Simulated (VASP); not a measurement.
All values below come from PBE GGA, VASP's PBE PAW potentials (set 64) (plane waves; VASP 6.6.1).

VASP ran on this input.

**KPOINTS**
```
K-points
0
gamma
6 6 6
0 0 0
```

File POSCAR:
```
CsBr
1
    4.2223850000     0.0000000000     0.0000000000
    0.0000000000     4.1885590000     0.0000000000
    0.0000000000     0.0000000000     4.3024850000
Cs Br
1 1
Direct
  0.0000000000   0.0000000000   0.0000000000
  0.5125570000   0.5000000000   0.5000000000
```

### INCAR
```
! general
SYSTEM  = CsBr
PREC    = Accurate
ENCUT   = 400
LREAL   = .False.
LASPH   = .True.

! electronic loop
EDIFF   = 1E-6
NELM    = 100
ALGO    = Normal
LMAXMIX = 4

! smearing
ISMEAR  = 0
SIGMA   = 0.05

! functional
GGA     = PE

! ions
ISIF    = 2

! output
LWAVE   = .False.
LCHARG  = .False.
```

POTCAR, in this order: Cs_sv Br (PBE.64 set). Program: vasp_std.

Output of the run:

### OSZICAR
```
       N       E                     dE             d eps       ncg     rms          rms(c)
DAV:   1     0.858610107708E+02    0.85861E+02   -0.58331E+03  1536   0.927E+02
DAV:   2    -0.113380777328E+00   -0.85974E+02   -0.79297E+02  2324   0.168E+02
DAV:   3    -0.617702169583E+01   -0.60636E+01   -0.60420E+01  1952   0.509E+01
DAV:   4    -0.623176001425E+01   -0.54738E-01   -0.54721E-01  1828   0.584E+00
DAV:   5    -0.623223271562E+01   -0.47270E-03   -0.47263E-03  1960   0.528E-01    0.182E+00
DAV:   6    -0.600964108870E+01    0.22259E+00   -0.33833E-01  1736   0.309E+00    0.112E+00
DAV:   7    -0.597392648543E+01    0.35715E-01   -0.17893E-01  1980   0.225E+00    0.586E-01
DAV:   8    -0.597656715068E+01   -0.26407E-02   -0.10931E-02  1764   0.746E-01    0.890E-02
DAV:   9    -0.597688251369E+01   -0.31536E-03   -0.17479E-03  1836   0.274E-01    0.729E-02
DAV:  10    -0.597695345155E+01   -0.70938E-04   -0.12119E-04  1812   0.909E-02    0.149E-02
DAV:  11    -0.597695983195E+01   -0.63804E-05   -0.29848E-05  1800   0.374E-02    0.421E-03
DAV:  12    -0.597695963946E+01    0.19249E-06   -0.39997E-06  1872   0.140E-02
   1 F= -.59769596E+01 E0= -.59769596E+01  d E =-.176977E-14
```

File OUTCAR:
```
------------------------ aborting loop because EDIFF is reached ----------------------------------------
  FORCE on cell =-STRESS in cart. coord.  units (eV):
  Direction    XX          YY          ZZ          XY          YZ          ZX
  --------------------------------------------------------------------------------------
  Total        0.8624097      0.9581642      0.6588463      0.0000000      0.0000000      0.0000000
  in kB       18.1586014     20.1747756     13.8724404      0.0000000      0.0000000      0.0000000
  external PRESSURE =      17.4019391 kB  Pullay stress =       0.0000000 kB
  volume of cell :       76.09
      direct lattice vectors                 reciprocal lattice vectors
     4.222385000  0.000000000  0.000000000     0.236832975  0.000000000  0.000000000
     0.000000000  4.188559000  0.000000000     0.000000000  0.238745592  0.000000000
     0.000000000  0.000000000  4.302485000     0.000000000  0.000000000  0.232423820
 POSITION                                       TOTAL-FORCE (eV/Angst)
 -----------------------------------------------------------------------------------
      0.00000      0.00000      0.00000         0.057203      0.000000      0.000000
      2.16421      2.09428      2.15124        -0.057203      0.000000      0.000000
 -----------------------------------------------------------------------------------
    total drift:                               -0.000058     -0.000000     -0.000001
  FREE ENERGIE OF THE ION-ELECTRON SYSTEM (eV)
  ---------------------------------------------------
  free  energy   TOTEN  =        -5.9769596395 eV

  energy  without entropy=       -5.9769596395  energy(sigma->0) =       -5.97695964
```
(Selected blocks of OUTCAR.)

The compound is CsBr in the CsCl type structure. The cell was not relaxed at this level, atoms are displaced from their ideal sites.
